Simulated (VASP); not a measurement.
These are PBE GGA, VASP's PBE PAW potentials (set 64) (plane waves; VASP) values and carry that method's errors.

Input for VASP

**KPOINTS**
```
kpoints
0
G
9 9 9
```

### POSCAR
```
MnSb
1
    0.0000000000     3.1003300000     3.1003300000
    3.1003300000     0.0000000000     3.1003300000
    3.1003300000     3.1003300000     0.0000000000
Sb Mn
1 1
Direct
  0.2500000000   0.2500000000   0.2500000000
  0.0000000000   0.0000000000   0.0000000000
```

INCAR:
```
! general
SYSTEM  = MnSb
PREC    = Accurate
ENCUT   = 400
LREAL   = .FALSE.
LASPH   = .TRUE.

! electronic loop
EDIFF   = 1E-6
NELM    = 100
ALGO    = Normal
IMIX    = 1
AMIX    = 0.05
BMIX    = 3.0
LMAXMIX = 4

! smearing
ISMEAR  = 1
SIGMA   = 0.1

! functional
GGA     = PE

! spin
ISPIN   = 2
MAGMOM  = 0.0 4.0

! ions
ISIF    = 2

! output
LWAVE   = .FALSE.
LCHARG  = .FALSE.
LORBIT  = 10
```

POTCAR, in this order: Sb Mn_pv (PBE.64 set). Program: vasp_std.

Task: What will the output report for the number of irreducible k-points (NKPTS), number of bands (NBANDS), largest plane-wave count, number of space-group operations, FFT grid (NGX, NGY, NGZ)?

Result: 
number of irreducible k-points (NKPTS): 35
number of bands (NBANDS): 15
largest plane-wave count: 1094
number of space-group operations: 24
FFT grid (NGX, NGY, NGZ): 30 × 30 × 30

The structure was generated: MnSb was put into the zincblende type (F-43m), which need not be its known phase. The cell was not relaxed at this level. The run is one of a series of settings (AMIX = 0.05, BMIX = 3.0, IMIX = 1 against the base run), some of them coarse on purpose.
